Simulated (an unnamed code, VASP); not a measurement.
# Ag in two plane-wave programs

One calculation is typed for both programs; each brings its own data sets. How far apart do they land? The structure shown is the end of the unnamed-code relaxation below.

Program: the unnamed code. Level of theory: plane waves, with VASP 6.6.1 beside it; PBEsol. Results are calculated unless marked as measured.

**1. Starting point**

The structure is tetragonal, space group I4/mmm (No. 139). The conventional cell has a = 2.878 Å, b = 2.878 Å, c = 4.014 Å, α = 90.00°, β = 90.00°, γ = 90.00°. Nearest to Ag lie 12 Ag at 2.86 to 2.88 Å.

Structure file:

```cif
data_structure
_symmetry_space_group_name_H-M 'P 1'
_symmetry_Int_Tables_number 1
_cell_length_a 2.8782
_cell_length_b 2.8782
_cell_length_c 4.0140
_cell_angle_alpha 90.000
_cell_angle_beta 90.000
_cell_angle_gamma 90.000
_cell_volume 33.25
loop_
_atom_site_label
_atom_site_type_symbol
_atom_site_fract_x
_atom_site_fract_y
_atom_site_fract_z
_atom_site_occupancy
Ag1 Ag 0.00000 0.00000 0.00000 1
Ag2 Ag 0.50000 0.50000 0.50000 1
```

**2. The unnamed code: relaxation, PBEsol**

The unnamed code runs on its PAW soft_1 files.

This run makes the geometry at which the two programs are then compared.

input.yaml

```yaml
crystal:
  lattice:
    - [2.8741384275, 0.0, 0.0]
    - [0.0, 2.8741384275, 0.0]
    - [0.0, 0.0, 4.0139649]
  atoms:
    - { symbol: Ag, position: [0.0, 0.0, 0.0] }
    - { symbol: Ag, position: [0.5, 0.5, 0.5] }
kpoints:
  mp_grid: { grid: [15, 15, 11] }
scf:
  occupations: { method: fermi_dirac, width: 0.05 }
hamiltonian:
  xc: pbesol
  pseudopotentials: { kind: paw, paw: { folder: soft_1 }, xc_functional: pbe }
basis:
  ecutwfc: 600
output:
  forces: true
  stress: true
relax:
  f_tol: 0.005
  max_steps: 70
  cell: { stress_tol: 0.02, p_target: 0, fix: [c, alpha, beta, gamma] }
```

Started as:

```bash
$ dft run input.yaml --threads 4 --pin off --max-ram 10240MiB --backend cpu --events-out ev --progress --plain --runs-dir out
```

Numbers of over 12 decimals in the logs are rounded to 6 here.

The log of the run:

```text
Engine: dft, x86_64-unknown-linux-gnu
Pseudopotentials: kind: paw
Pseudopotential: Ag, paw, valence charge 19, recommended cutoff 420 eV (normal), soft_1/Ag.paw
Functional definition: PBEsol
  exchange = pbesol_x
  correlation = pbesol_c
Crystal: 2 atoms, lattice volume = 33.158 Å³
Basis set: ecut = 600 eV, 1085 PW (Γ), exchange–correlation on 48×48×72 points (8 copies of the dense FFT grid, shifted against one another)
Bands: 23, of which v1, the nominal top of the filled ones, is band 19 counted from 1 (18 counted from 0)
Symmetry: 32 space group operations
Space group: I4/mmm (ITA 139), of the structure as read, at distance tolerance 3.2e-5 Å
k-points: 216 of 2475
Non-local potential: Ag, projectors of the file, l = 0: 3, l = 1: 2, l = 2: 2, l = 3: 1
PAW form: soft (Blöchl's): semilocal exchange-correlation on the pseudo side does not see the compensation charge
PAW frozen core: Ag, regenerated for the run's functional, and the local potential with it (the file was generated under x = pbe(κ = 0.804, μ = 0.219515), c = pbe(β = 0.066725))
PAW one-centre angular grid: Ag, 590 points (default); XC on 64 Gauss nodes
Initial density: superposition of atomic densities (chi_scale 0.1, normalization cell)
Initial wavefunctions: pseudopotential atomic-orbital guess
Functional: x = pbesol(κ = 0.804, μ = 0.123457), c = pbesol(β = 0.046)
SCF iter   1: F=—  HF=-15045.305356 eV  |F-HF|=—  |Δ(HF+E_count)|=         —  Δρ=8.51e-2  dr2=2.51e0  ethr=3.10e-3  ⟨swp⟩=4.7  Hψ=18592  notcnv=0
preconditioner: auto → Kerker (q_TF=auto, 2.791 Å⁻¹)  [metal: Δε(μ)=0.032 eV  Ē_g=10.877 eV  σ=0.050 eV  W_gap=0.16  n_scr=14 (ndim 8)  ℏωp=30.2 eV  f_vac=0.000  D(μ)=0.54/eV (n_scr^D=2)]
SCF iter   2: F=—  HF=-15044.692504 eV  |F-HF|=—  |Δ(HF+E_count)|=   6.13e-1  Δρ=2.82e-2  dr2=2.77e-1  ethr=3.10e-3  ⟨swp⟩=2.3  Hψ=9999  notcnv=0  defer=13
SCF iter   3: F=—  HF=-15044.614074 eV  |F-HF|=—  |Δ(HF+E_count)|=   7.84e-2  Δρ=1.10e-2  dr2=3.08e-2  ethr=7.28e-4  ⟨swp⟩=2.4  Hψ=7801  notcnv=0  defer=13
SCF iter   4: F=—  HF=-15044.610760 eV  |F-HF|=—  |Δ(HF+E_count)|=   3.31e-3  Δρ=2.56e-3  dr2=1.08e-3  ethr=8.10e-5  ⟨swp⟩=2.2  Hψ=8658  notcnv=0  defer=13
SCF iter   5: F=—  HF=-15044.610912 eV  |F-HF|=—  |Δ(HF+E_count)|=   1.52e-4  Δρ=3.69e-4  dr2=4.43e-5  ethr=2.83e-6  ⟨swp⟩=2.4  Hψ=9352  notcnv=0  defer=13
SCF iter   6: F=—  HF=-15044.610924 eV  |F-HF|=—  |Δ(HF+E_count)|=   1.21e-5  Δρ=7.27e-5  dr2=1.52e-6  ethr=1.17e-7  ⟨swp⟩=2.0  Hψ=7159  notcnv=0  defer=13
SCF iter   7: F=—  HF=-15044.610924 eV  |F-HF|=—  |Δ(HF+E_count)|=   1.02e-7  Δρ=2.40e-5  dr2=1.62e-7  ethr=2.63e-10  ⟨swp⟩=4.0  Hψ=16305  notcnv=0
SCF iter   8: F=-15044.610924 eV  HF=-15044.610924 eV  |F-HF|=2.64e-10  |Δ(HF+E_count)|=   9.99e-9  Δρ=2.92e-6  dr2=1.94e-9  ethr=2.63e-10  ⟨swp⟩=3.8  Hψ=15127  notcnv=0
SCF 1 converged in 8 iterations: F = -15044.610924 eV  dr2 = 1.94e-9
  greatest PAW one-centre occupation: 1.001 electrons in one spin orbital (limit 2), on the Ag atom at site 1 (counted from 0), in its partial waves of l = 0
relax step   1: F+E_penalty+E_count = -15044.61092409 eV  Δ(F+E_penalty+E_count) = +0.000e0 eV  max|allowed force component| = 1.092e-29 eV/Å  Δτ_max = 0.0000 Å  P = +0.505 GPa  Ω = 33.158 Å³  fix = [c, alpha, beta, gamma]  reactions: c +0.843 GPa  (8 SCF iters, dr2 threshold 1.00e-7 eV, accepted)
[...]
relax step   2: F+E_penalty+E_count = -15044.61098618 eV  Δ(F+E_penalty+E_count) = -6.209e-5 eV  max|allowed force component| = 2.229e-29 eV/Å  Δτ_max = 0.0000 Å  P = -0.007 GPa  Ω = 33.300 Å³  energy of the carried Pulay correction = -8.848e-6 eV  fix = [c, alpha, beta, gamma]  reactions: c +0.328 GPa  (4 SCF iters, dr2 threshold 2.00e-7 eV, accepted)
[...]
relax step   3: F+E_penalty+E_count = -15044.61101600 eV  Δ(F+E_penalty+E_count) = -2.982e-5 eV  max|allowed force component| = 2.209e-29 eV/Å  Δτ_max = 0.0000 Å  P = +0.167 GPa  Ω = 33.252 Å³  energy of the carried Pulay correction = -5.820e-6 eV  fix = [c, alpha, beta, gamma]  reactions: c +0.502 GPa  (4 SCF iters, dr2 threshold 7.64e-8 eV, accepted)
[...]
relax step   4: F+E_penalty+E_count = -15044.61102187 eV  Δ(F+E_penalty+E_count) = -5.871e-6 eV  max|allowed force component| = 9.171e-30 eV/Å  Δτ_max = 0.0000 Å  P = +0.167 GPa  Ω = 33.252 Å³  fix = [c, alpha, beta, gamma]  reactions: c +0.502 GPa  stress off target by 8.39e-4 GPa on what of the cell is left free  SCF on the basis re-selected at this cell (its energy is not comparable with the rows above)  (5 SCF iters)
basis re-selected at this cell: Δ(F+E_penalty+E_count) = -5.871e-6 eV, ΔP = -0.000 GPa vs the last step (what re-selecting the basis moved, of the pressure what is left beyond the Pulay correction that the steps carried, after the strain that the cell walked since its last selection, with what the two solves' SCF thresholds leave and, on support functions, any second-order correction that the steps lacked; it is no m [...]
SCF converged after 5 iterations
Free energy (F): -15044.611022 eV
Harris-Foulkes:  -15044.611022 eV  (|F-HF|=1.82e-12)
Internal energy: -15044.604853 eV  (E = F + TS)
E sigma→0 (E₀):  -15044.607938 eV
Entropy (-TS):   -0.006169 eV (-3.084 meV/atom)
Fermi energy:    17.728383 eV
--- Per-component energies (eV) ---
  E_band       = -458.913236
  E_kinetic    = 935.365636
  E_local      = -4088.600052  (includes V_loc(G=0)·N_el)
  E_nonlocal   = 69.004966
  E_hartree    = 2013.250865
  E_xc         = -316.416768
  E_vxc        = -402.182799  (∫ρ·V_xc dr)
  E_paw        = -7775.248276  (= ΣΔE_a)
  E_vpaw       = -999.002844  (= ΣTr[D̂ρ^β])
  E_aug_tail   = 0.000140  (compensation charges beyond the density's cutoff)
  E_ewald      = -5882.606845
  E_core_change = 0.645480  (= ΣΔE_core)
  E_smearing   = -0.006169  (= −TS)
  E_closure    = -0.000000  (closes the sum)
  Σ components = -15044.611022   (vs F -15044.611022, Δ=0.00e0)
--- Forces (eV/Å), atoms counted from 1 ---
  atom   1  Ag     0.00000000     0.00000000     0.00000000
  atom   2  Ag    -0.00000000     0.00000000    -0.00000000
  max |Σ_I F_I| component: 8.18e-30 eV/Å
--- Stress (GPa, compression-positive) ---
       -0.000839       0.000000       0.000000
        0.000000      -0.000839       0.000000
        0.000000       0.000000       0.502236
  P = ⅓ Tr σ = 0.1669 GPa (1.669 kbar)
--- Relaxed structure (3 steps of the walk, 3 accepted, 1 SCFs on fresh bases) ---
  F+E_penalty+E_count = -15044.61102187 eV   max|allowed force component| = 9.171e-30 eV/Å   (the final SCF, on the basis selected at the relaxed cell)
  cell:  # Å, volume = 33.2516 Å³
    - [2.878191, 0, 0.0]
    - [0, 2.878191, 0.0]
    - [0.0, 0.0, 4.0139649]
  atoms:
    - { symbol: Ag, position: [0.0, 0.0, 0.0] }
    - { symbol: Ag, position: [0.5, 0.5, 0.500000] }
```

Run time: 8.3 s. Hardware: 4 threads of Intel Xeon Platinum 8488C (Sapphire Rapids), shared host; peak memory 0.52 GiB.

**3. VASP: single point, PBEsol**

The same cell, functional, mesh and smearing now go to VASP, with its own data sets.

Lines of VASP's logs that name or quote its potential files are left out.

INCAR

```
PREC = Accurate ; ENCUT = 520
EDIFF = 1E-6 ; ISMEAR = -1
SIGMA = 0.05 ; LREAL = False
LASPH = True ; NELM = 80
ALGO = Normal ; ISIF = 2
LWAVE = False ; LCHARG = False
GGA = PS ; NBANDS = 18
```

POSCAR

```
Ag
1.0
    2.8781909737      0.0000000000      0.0000000000
    0.0000000000      2.8781909737      0.0000000000
    0.0000000000      0.0000000000      4.0139649000
Ag
2
Direct
    0.0000000000      0.0000000000      0.0000000000
    0.5000000000      0.5000000000      0.5000000000
```

KPOINTS

```
regular mesh
0
Gamma
  15 15 11
```

PAW data sets: Ag (PBE family, release 64).

Started as:

```bash
$ mpirun -np 1 vasp_std > vasp.out
```

The log of the run:

```text
[banner, memory and clock lines left out]
POSCAR found type information on POSCAR Ag
 POSCAR found :  1 types and       2 ions
|                                                                             |
|                                                                             |
|     You enforced a specific xc type in the INCAR file but a different       |
|     [... a line on the potential file left out ...]
|     I HOPE YOU KNOW WHAT YOU ARE DOING!                                     |
|                                                                             |

 LDA part: xc-table for (Slater+PW92), standard interpolation
 POSCAR, INCAR and KPOINTS ok, starting setup
 FFT: planning ... GRIDC
 FFT: planning ... GRID_SOFT
 FFT: planning ... GRID
 WAVECAR not read
 entering main loop
N       E                     dE             d eps       ncg     rms          rms(c)
DAV:   1     0.127541158496E+03    0.12754E+03   -0.11493E+04  7888   0.120E+03
DAV:   2    -0.514162970097E+01   -0.13268E+03   -0.12609E+03  8110   0.272E+02
DAV:   3    -0.733343833741E+01   -0.21918E+01   -0.21847E+01  8896   0.392E+01
DAV:   4    -0.734115853808E+01   -0.77202E-02   -0.77195E-02  8536   0.232E+00
DAV:   5    -0.734122779810E+01   -0.69260E-04   -0.69259E-04  8548   0.227E-01    0.838E+00
DAV:   6    -0.664727643065E+01    0.69395E+00   -0.16417E+00  8082   0.140E+01    0.497E+00
DAV:   7    -0.662542413887E+01    0.21852E-01   -0.19898E-02  8460   0.135E+00    0.278E+00
DAV:   8    -0.661711976885E+01    0.83044E-02   -0.12110E-03  8094   0.288E-01    0.163E-01
DAV:   9    -0.661713096314E+01   -0.11194E-04   -0.20031E-05  8734   0.350E-02    0.195E-02
DAV:  10    -0.661713774782E+01   -0.67847E-05   -0.34182E-06  8418   0.179E-02    0.101E-02
DAV:  11    -0.661713716763E+01    0.58019E-06   -0.75550E-08  4294   0.227E-03
   1 F= -.66171372E+01 E0= -.66140641E+01  d E =-.614620E-02
```

From OUTCAR (step 3):

```text
 ion  position               nearest neighbor table
   1  0.000  0.000  0.000-   2 2.86   2 2.86   2 2.86   2 2.86   2 2.86   2 2.86   2 2.86   2 2.86

   2  0.500  0.500  0.500-   1 2.86   1 2.86   1 2.86   1 2.86   1 2.86   1 2.86   1 2.86   1 2.86

   2 primitive cells build up your supercell.

   2 primitive cells build up your supercell.

----------------------------------------------------------------------------------------

  volume of cell :      16.6258

  direct lattice vectors                    reciprocal lattice vectors
    -1.439095487 -1.439095487 -2.006982450     0.000000000 -0.347440461 -0.249130230
     1.439095487  1.439095487 -2.006982450     0.347440461  0.000000000 -0.249130230
     1.439095487 -1.439095487  2.006982450     0.347440461 -0.347440461  0.000000000

 Following reciprocal coordinates:
            Coordinates               Weight
  0.000000  0.000000  0.000000      1.000000
  0.066667  0.000000  0.000000      4.000000
  0.133333  0.000000  0.000000      4.000000
  0.200000  0.000000  0.000000      4.000000
  0.266667  0.000000  0.000000      4.000000
  0.333333  0.000000  0.000000      4.000000
  0.400000  0.000000  0.000000      4.000000
  0.466667  0.000000  0.000000      4.000000
  0.066667  0.066667  0.000000      4.000000
  0.133333  0.066667  0.000000      8.000000
  0.200000  0.066667  0.000000      8.000000
  0.266667  0.066667  0.000000      8.000000
  0.333333  0.066667  0.000000      8.000000
  0.400000  0.066667  0.000000      8.000000
  0.466667  0.066667  0.000000      8.000000
[...]
13      14.7006      0.00000
     14      16.4767      0.00000
     15      21.4966      0.00000
     16      21.6468      0.00000
     17      21.9189      0.00000
     18      26.5613      0.00000

 k-point    14 :       0.4000    0.0667    0.0000
  band No.  band energies     occupation
      1       2.9297      2.00000
      2       2.9889      2.00000
      3       3.2093      2.00000
      4       3.4588      2.00000
      5       3.5741      2.00000
      6       3.7633      2.00000
      7       4.5396      2.00000
      8       4.5553      2.00000
      9       4.6363      2.00000
     10       5.2177      2.00000
     11       6.4091      2.00000
     12      10.1668      0.00000
     13      16.0410      0.00000
     14      17.0034      0.00000
     15      20.0651      0.00000
     16      20.4301      0.00000
     17      22.6982      0.00000
     18      25.7709      0.00000

 k-point    15 :       0.4667    0.0667    0.0000
  band No.  band energies     occupation
      1       3.1766      2.00000
      2       3.1854      2.00000
      3       3.2469      2.00000
      4       3.3660      2.00000
      5       3.5259      2.00000
      6       3.5998      2.00000
      7       4.5666      2.00000
      8       4.5836      2.00000
      9       4.7661      2.00000
     10       4.9956      2.00000
     11       7.4404      2.00000
     12       8.7101      0.74709
     13      17.4571      0.00000
     14      17.7770      0.00000
     15      18.8069      0.00000
     16      18.9286      0.00000
     17      23.7295      0.00000
     18      24.7319      0.00000

 k-point    16 :       0.1333    0.1333    0.0000
  band No.  band energies     occupation
      1       1.2880      2.00000
      2       2.3588      2.00000
      3       2.5103      2.00000
      4       3.4055      2.00000
      5       3.9777      2.00000
      6       4.0475      2.00000
      7       4.5233      2.00000
      8       4.7696      2.00000
      9       4.9623      2.00000
     10       5.2351      2.00000
     11       5.8768      2.00000
     12      11.9691      0.00000
     13      15.7744      0.00000
     14      17.3223      0.00000
     15      17.7114      0.00000
     16      24.9513      0.00000
     17      26.4468      0.00000
     18      26.5985      0.00000

 [... further k-points ...]

------------------------ aborting loop because EDIFF is reached ----------------------------------------

  FORCE on cell =-STRESS in cart. coord.  units (eV):
  Direction    XX          YY          ZZ          XY          YZ          ZX
  --------------------------------------------------------------------------------------
  augment   183.72892   183.72892   183.69729     0.00000    -0.00000     0.00000
  -------------------------------------------------------------------------------------
  Total       -0.0473506     -0.0473506      0.0545752      0.0000000     -0.0000000      0.0000000
  in kB       -2.2815165     -2.2815165      2.6296232      0.0000000     -0.0000000      0.0000000
  external PRESSURE =      -0.6444699 kB  Pullay stress =       0.0000000 kB

 VOLUME and BASIS-vectors are now :
 -----------------------------------------------------------------------------
  energy-cutoff  :      520.00
  volume of cell :       33.25
      direct lattice vectors                 reciprocal lattice vectors
     2.878190974  0.000000000  0.000000000     0.347440461  0.000000000  0.000000000
     0.000000000  2.878190974  0.000000000     0.000000000  0.347440461  0.000000000
     0.000000000  0.000000000  4.013964900     0.000000000  0.000000000  0.249130230

 POSITION                                       TOTAL-FORCE (eV/Angst)
 -----------------------------------------------------------------------------------
      0.00000      0.00000      0.00000        -0.000000     -0.000000     -0.000000
      1.43910      1.43910      2.00698         0.000000      0.000000      0.000000
 -----------------------------------------------------------------------------------
    total drift:                                0.000000      0.000000     -0.000000

  FREE ENERGIE OF THE ION-ELECTRON SYSTEM (eV)
  ---------------------------------------------------
  free  energy   TOTEN  =        -6.6171371676 eV

  energy  without entropy=       -6.6109909687  energy(sigma->0) =       -6.61406407

[... 8 further parts left out ...]
```

The run ends at a pressure of -0.06 GPa.

**4. Differences**

Known differences besides the potentials themselves: the data sets hold 38 valence electrons in the unnamed code (on its PAW soft_1 files) and 22 in VASP; the cutoff is 600 eV in the unnamed code and 520 eV in VASP; the unnamed code makes its cores anew for this functional, VASP keeps those of its PBE data sets; the unnamed code's pressure holds a Pulay correction, VASP's none. Total energies have different zeros and are not compared.

The two programs side by side:

```csv
quantity,unnamed code,VASP,difference
pressure (GPa),0.17,-0.06,+0.23
```

**5. What came out**

- difference in pressure (single point, PBEsol): 0.23 GPa

The difference in pressure is 0.23 GPa (single point, PBEsol), within the 1 GPa picked in this series as the mark of a large difference. The data sets hold unlike numbers of valence electrons (38 in the unnamed code and 22 in VASP), so part of the differences may come from the potentials. Such differences can come from data sets, numerical settings and the points named under the comparisons, not from the functional's error against experiment.

[Lines on the potential files, build, host, timing and source positions are cut from VASP's logs without a mark.]

[Logs are printed without paths, hosts, clocks, repeated set-up lines and the standing remarks that a program may print on its own settings, such as how far it seeks lower states.]

[Hosts, paths, dates, database ids (printed as entryN), source tags and the programs' standing remarks are cut or masked in the printed files.]

[VASP runs that did not converge can be left out without a line of their own.]
